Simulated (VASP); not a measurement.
These are AM05 GGA, VASP's PBE PAW potentials (set 64) (plane waves; VASP) values and carry that method's errors.

The input files of a VASP run:

**KPOINTS**
```
k-points along high-symmetry lines
15
Line-mode
Reciprocal
  0.000000   0.000000   0.000000 ! GAMMA
  0.500000   0.000000   0.500000 ! X

  0.500000   0.000000   0.500000 ! X
  0.625000   0.250000   0.625000 ! U

  0.375000   0.375000   0.750000 ! K
  0.000000   0.000000   0.000000 ! GAMMA

  0.000000   0.000000   0.000000 ! GAMMA
  0.500000   0.500000   0.500000 ! L

  0.500000   0.500000   0.500000 ! L
  0.500000   0.250000   0.750000 ! W

  0.500000   0.250000   0.750000 ! W
  0.500000   0.000000   0.500000 ! X
```

POSCAR:
```
Ir
1.9116290
  0.0000000000   1.0000000105   1.0000000105
  1.0000000105   0.0000000000   1.0000000105
  1.0000000105   1.0000000105   0.0000000000
Ir
1
Cart
  0.0000000000   0.0000000000   0.0000000000
```

INCAR:
```
# general
SYSTEM  = Ir
PREC    = Accurate
ENCUT   = 520
LREAL   = .FALSE.
LASPH   = .TRUE.
ICHARG  = 11

# electronic loop
EDIFF   = 1E-7
NELM    = 100
ALGO    = Normal
LMAXMIX = 6

# smearing
ISMEAR  = 0
SIGMA   = 0.05

# functional
GGA     = AM

# output
LWAVE   = .FALSE.
LCHARG  = .FALSE.
LORBIT  = 11
```

POTCAR, in this order: Ir (PBE.64 set). Program: vasp_std. Read from the step before: CHGCAR.

The run wrote:

File OSZICAR:
```
       N       E                     dE             d eps       ncg     rms          rms(c)
DAV:   1     0.447068495481E+02    0.44707E+02   -0.44858E+03  1472   0.101E+03
DAV:   2    -0.884669597984E+01   -0.53554E+02   -0.50825E+02  1472   0.211E+02
DAV:   3    -0.944875983720E+01   -0.60206E+00   -0.60131E+00  1992   0.300E+01
DAV:   4    -0.945339131357E+01   -0.46315E-02   -0.46306E-02  1936   0.198E+00
DAV:   5    -0.945343643040E+01   -0.45117E-04   -0.45117E-04  2040   0.122E-01
DAV:   6    -0.945343725142E+01   -0.82102E-06   -0.82151E-06  1968   0.992E-03
DAV:   7    -0.945343726643E+01   -0.15013E-07   -0.14552E-07  1920   0.902E-04
   1 F= -.94534373E+01 E0= -.94524259E+01  d E =-.202283E-02
```

**OUTCAR**
```
 val. band max:       10.9063921740   @ k =   0.5000   0.0714   0.5714

 cond. band min:      10.9272603146   @ k =   0.3929   0.0000   0.3929



 k-point     1 :       0.0000    0.0000    0.0000
  band No.  band energies     occupation
      1      -0.8980      2.00000
      2       6.4586      2.00000
      3       6.4586      2.00000
      4       6.4586      2.00000
      5       9.2276      2.00000
      6       9.2276      2.00000
      7      24.6920      0.00000
      8      30.3738      0.00000

 k-point     2 :       0.0357    0.0000    0.0357
  band No.  band energies     occupation
      1      -0.8208      2.00000
      2       6.3977      2.00000
      3       6.5022      2.00000
      4       6.5022      2.00000
      5       9.1575      2.00000
      6       9.2505      2.00000
      7      24.8282      0.00000
      8      30.0881      0.00000

 k-point     3 :       0.0714    0.0000    0.0714
  band No.  band energies     occupation
      1      -0.5918      2.00000
      2       6.2222      2.00000
      3       6.6327      2.00000
      4       6.6327      2.00000
      5       8.9547      2.00000
      6       9.3188      2.00000
      7      25.2282      0.00000
      8      29.5040      0.00000

 k-point     4 :       0.1071    0.0000    0.1071
  band No.  band energies     occupation
      1      -0.2197      2.00000
      2       5.9511      2.00000
      3       6.8488      2.00000
      4       6.8488      2.00000
      5       8.6414      2.00000
      6       9.4301      2.00000
      7      25.8679      0.00000
      8      28.9490      0.00000

 k-point     5 :       0.1429    0.0000    0.1429
  band No.  band energies     occupation
      1       0.2786      2.00000
      2       5.6105      2.00000
      3       7.1483      2.00000
      4       7.1483      2.00000
      5       8.2550      2.00000
      6       9.5806      2.00000
      7      26.7124      0.00000
      8      28.5513      0.00000
...
```

The density is held fixed in this step, so its total energy and stress have no physical meaning. Unless said otherwise, spin-orbit coupling is left out, though it shifts the bands of the heavy elements here.

The crystal is Ir in the fcc structure. It was relaxed first. It is a metal: the "val. band max" and "cond. band min" lines only bracket the Fermi level among the sampled k-points, and their difference is no band gap.
